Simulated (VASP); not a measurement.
## LaP (strained zincblende): a r²SCAN single-point calculation in VASP

INCAR

```
NBANDS = 15
IBRION = -1
NSW = 0
EDIFF = 1E-7
SIGMA = 0.01
NELM = 120
ALGO = Normal
PREC = Accurate
ENCUT = 520
LREAL = .FALSE.
LASPH = .TRUE.
ISMEAR = 0
LWAVE = .FALSE.
METAGGA = R2SCAN
LCHARG = .FALSE.
ISIF = 2
```

KPOINTS

```
KPOINTS created by Atomic Simulation Environment
0
Gamma
6 6 6
0 0 0
```

KPOINTS_OPT

```
special points
7
Reciprocal
0.0000000000 0.0000000000 0.0000000000 1
-0.5000000000 -0.5000000000 0.0000000000 1
-0.3750000000 -0.3750000000 0.2500000000 1
-0.3750000000 0.0000000000 0.3750000000 1
0.0000000000 0.0000000000 0.5000000000 1
-0.5000000000 -0.2500000000 0.2500000000 1
0.3802080000 -0.3802080000 0.0000000000 1
```

POSCAR

```
La P
 1.0000000000000000
    -0.0663281797000000    3.3164089844000002    3.3164089844000002
     3.3164089844000002   -0.0663281797000000    3.3164089844000002
     3.2500808047000000    3.2500808047000000    0.0000000000000000
 La  P
   1   1
Cartesian
 -0.0000000000000000 -0.0000000000000000 -0.0265445434312248
  1.6250404023499998  1.6250404023499998  1.6847490356312247
```

VASP ran with the recommended PBE PAW datasets (16 valence electrons in the cell).

Command

```
mpirun -np 1 vasp_std
```

From OUTCAR

```
k-points           NKPTS =     46   k-points in BZ     NKDIM =     46   number of bands    NBANDS=     15

   NELECT =      16.0000    total number of electrons

   dimension x,y,z NGX =    36 NGY =   36 NGZ =   36
   dimension x,y,z NGXF=    72 NGYF=   72 NGZF=   72

  energy-cutoff  :      520.00
  volume of cell :       72.92
      direct lattice vectors                 reciprocal lattice vectors
    -0.066328180  3.316408984  3.316408984    -0.147809296  0.147809296  0.150765482
     3.316408984 -0.066328180  3.316408984     0.147809296 -0.147809296  0.150765482
     3.250080805  3.250080805  0.000000000     0.153842329  0.153842329 -0.150765482

 k-points in reciprocal lattice and weights: KPOINTS created by Atomic Simulation Env
   0.00000000  0.00000000  0.00000000       0.005
   0.16666667  0.00000000  0.00000000       0.019
   0.33333333  0.00000000  0.00000000       0.019
   0.50000000  0.00000000  0.00000000       0.009
   0.16666667  0.16666667  0.00000000       0.009
   0.33333333  0.16666667  0.00000000       0.019
   0.50000000  0.16666667  0.00000000       0.019
  -0.33333333  0.16666667  0.00000000       0.019
   ...

 E-fermi :   3.7502

 k-point     1 :       0.0000    0.0000    0.0000
  band No.  band energies     occupation
      1     -29.2785      2.00000
      2     -12.5015      2.00000
      3     -12.5004      2.00000
      4     -12.4965      2.00000
      5      -5.1341      2.00000
      6       2.2693      2.00000
      7       2.3442      2.00000
      8       2.4300      2.00000
      9       5.7675      0.00000
     10       6.9549      0.00000
     11       6.9627      0.00000
     12       6.9791      0.00000
     13       7.0202      0.00000
     14       7.0343      0.00000
     15       7.1811      0.00000

 k-point     2 :       0.1667    0.0000    0.0000
  band No.  band energies     occupation
      1     -29.2747      2.00000
      2     -12.5847      2.00000
      3     -12.5088      2.00000
      4     -12.5060      2.00000
      5      -4.9752      2.00000
      6       2.1768      2.00000
      7       2.4460      2.00000
      8       2.5373      2.00000
      9       6.1691      0.00000
     10       6.6817      0.00000
     11       6.7442      0.00000
     12       6.9361      0.00000
     13       7.0925      0.00000
     14       7.0933      0.00000
     15       7.1899      0.00000

 k-point     3 :       0.3333    0.0000    0.0000
  band No.  band energies     occupation
      1     -29.2672      2.00000
      2     -12.7428      2.00000
      3     -12.5251      2.00000
      4     -12.5250      2.00000
      5      -4.6814      2.00000
      6       2.2452      2.00000
      7       2.6741      2.00000
      8       2.7293      2.00000
      9       6.4823      0.00000
     10       6.6121      0.00000
     11       6.7150      0.00000
     12       6.8857      0.00000
     13       7.1031      0.00000
     14       7.1070      0.00000
     15       7.1930      0.00000

 k-point     4 :       0.5000    0.0000    0.0000
  band No.  band energies     occupation
      1     -29.2634      2.00000
      2     -12.8181      2.00000
      3     -12.5344      2.00000
      4     -12.5331      2.00000
      5      -4.5483      2.00000
      6       2.4449      2.00000
      7       2.7730      2.00000
      8       2.8092      2.00000
      9       6.4549      0.00000
     10       6.7267      0.00000
     11       6.7711      0.00000
     12       6.8135      0.00000
     13       7.1055      0.00000
     14       7.1151      0.00000
     15       7.1946      0.00000

 k-point     5 :       0.1667    0.1667    0.0000
  band No.  band energies     occupation
      1     -29.2731      2.00000
      2     -12.5909      2.00000
      3     -12.5271      2.00000
      4     -12.5193      2.00000
      5      -4.9237      2.00000
      6       2.0412      2.00000
      7       2.5207      2.00000
      8       2.6608      2.00000
      9       6.1512      0.00000
     10       6.3787      0.00000
     11       6.9454      0.00000
     12       7.0009      0.00000
     13       7.0212      0.00000
     14       7.1596      0.00000
     15       7.1860      0.00000

 k-point     6 :       0.3333    0.1667    0.0000
  band No.  band energies     occupation
      1     -29.2666      2.00000
      2     -12.7127      2.00000
      3     -12.5480      2.00000
      4     -12.5401      2.00000
      5      -4.6767      2.00000
      6       1.9962      2.00000
      7       2.7654      2.00000
      8       2.8969      2.00000
      9       5.9429      0.00000
     10       6.6290      0.00000
     11       6.8736      0.00000
     12       6.9868      0.00000
     13       7.0678      0.00000
     14       7.1390      0.00000
     15       7.2071      0.00000

 k-point     7 :       0.5000    0.1667    0.0000
  band No.  band energies     occupation
      1     -29.2617      2.00000
      2     -12.8006      2.00000
      3     -12.5754      2.00000
      4     -12.5476      2.00000
      5      -4.4919      2.00000
      6       2.3245      2.00000
      7       2.8276      2.00000
      8       2.9940      2.00000
      9       6.0207      0.00000
     10       6.6597      0.00000
     11       6.8319      0.00000
     12       6.9048      0.00000
     13       7.0906      0.00000
     14       7.1215      0.00000
     15       7.2134      0.00000

 k-point     8 :      -0.3333    0.1667    0.0000
  band No.  band energies     occupation
      1     -29.2634      2.00000
      2     -12.7698      2.00000
      3     -12.5846      2.00000
      4     -12.5345      2.00000
      5      -4.5330      2.00000
      6       2.4382      2.00000
      7       2.6870      2.00000
      8       2.8818      2.00000
      9       6.1976      0.00000
     10       6.5856      0.00000
     11       6.7435      0.00000
     12       6.9128      0.00000
     13       7.0953      0.00000
     14       7.1154      0.00000
     15       7.2156      0.00000

 k-point     9 :      -0.1667    0.1667    0.0000
  band No.  band energies     occupation
      1     -29.2699      2.00000
      2     -12.6607      2.00000
      3     -12.5541      2.00000
      4     -12.5137      2.00000
      5      -4.7698      2.00000
      6       2.1541      2.00000
      7       2.6461      2.00000
      8       2.6572      2.00000
      9       6.4063      0.00000
     10       6.4659      0.00000
     11       6.6830      0.00000
     12       7.0025      0.00000
     13       7.0517      0.00000
     14       7.1273      0.00000
     15       7.2033      0.00000

 k-point    10 :       0.3333    0.3333    0.0000
  band No.  band energies     occupation
      1     -29.2623      2.00000
      2     -12.7591      2.00000
      3     -12.5777      2.00000
      4     -12.5645      2.00000
      5      -4.5371      2.00000
      6       1.7577      2.00000
      7       3.1446      2.00000
      8       3.2375      2.00000
      9       5.4606      0.00000
     10       6.7439      0.00000
     11       6.9041      0.00000
     12       7.0327      0.00000
     13       7.0482      0.00000
     14       7.1829      0.00000
     15       7.2045      0.00000

 k-point    11 :       0.5000    0.3333    0.0000
  band No.  band energies     occupation
      1     -29.2585      2.00000
      2     -12.8079      2.00000
      3     -12.6126      2.00000
      4     -12.5738      2.00000
      5      -4.3998      2.00000
      6       1.9067      2.00000
      7       3.2888      2.00000
      8       3.4005      2.00000
      9       5.4784      0.00000
     10       6.6473      0.00000
     11       6.8696      0.00000
     12       6.9866      0.00000
     13       7.0410      0.00000
     14       7.1633      0.00000
     15       7.2402      0.00000

 k-point    12 :      -0.3333    0.3333    0.0000
  band No.  band energies     occupation
      1     -29.2591      2.00000
      2     -12.7871      2.00000
      3     -12.6439      2.00000
      4     -12.5589      2.00000
      5      -4.3912      2.00000
      6       2.3298      2.00000
      7       2.9717      2.00000
      8       3.2128      2.00000
      9       5.4553      0.00000
     10       6.7043      0.00000
     11       6.7606      0.00000
     12       6.9630      0.00000
     13       7.0780      0.00000
     14       7.1320      0.00000
     15       7.2432      0.00000

 k-point    13 :       0.5000    0.5000    0.0000
  band No.  band energies     occupation
      1     -29.2569      2.00000
      2     -12.8375      2.00000
      3     -12.6028      2.00000
      4     -12.5868      2.00000
      5      -4.3641      2.00000
      6       1.7114      2.00000
      7       3.5654      2.00000
      8       3.6273      2.00000
      9       5.4456      0.00000
     10       6.6391      0.00000
     11       6.8955      0.00000
     12       6.9725      0.00000
     13       7.0022      0.00000
     14       7.1947      0.00000
     15       7.2180      0.00000

 ...

  Total       -0.0613945     -0.0613945     -0.0990097      0.1945773      0.0000000      0.0000000
  in kB       -1.3488987     -1.3488987     -2.1753444      4.2750614      0.0000000      0.0000000
  external PRESSURE =      -1.6243806 kB  Pullay stress =       0.0000000 kB

 POSITION                                       TOTAL-FORCE (eV/Angst)
 -----------------------------------------------------------------------------------
      3.25008      3.25008      6.60627         0.000000      0.000000      0.003033
      1.62504      1.62504      1.68475        -0.000000     -0.000000     -0.003033
 -----------------------------------------------------------------------------------
    total drift:                                0.000001      0.000001      0.002634

  FREE ENERGIE OF THE ION-ELECTRON SYSTEM (eV)
  ---------------------------------------------------
  free  energy   TOTEN  =       -41.3871463087 eV

  energy  without entropy=      -41.3871463087  energy(sigma->0) =      -41.38714631
```

```yaml
gap_between_bands_v_and_c: 1.71 eV
least_direct_gap: 1.73 eV
pressure: -0.2 GPa
```

Band v is the last that the valence electrons fill when counted band by band, and c is the next.

The run took about 4.2 min on one core of a shared host (Intel Xeon Platinum 8488C) and held 0.25 GiB at most.
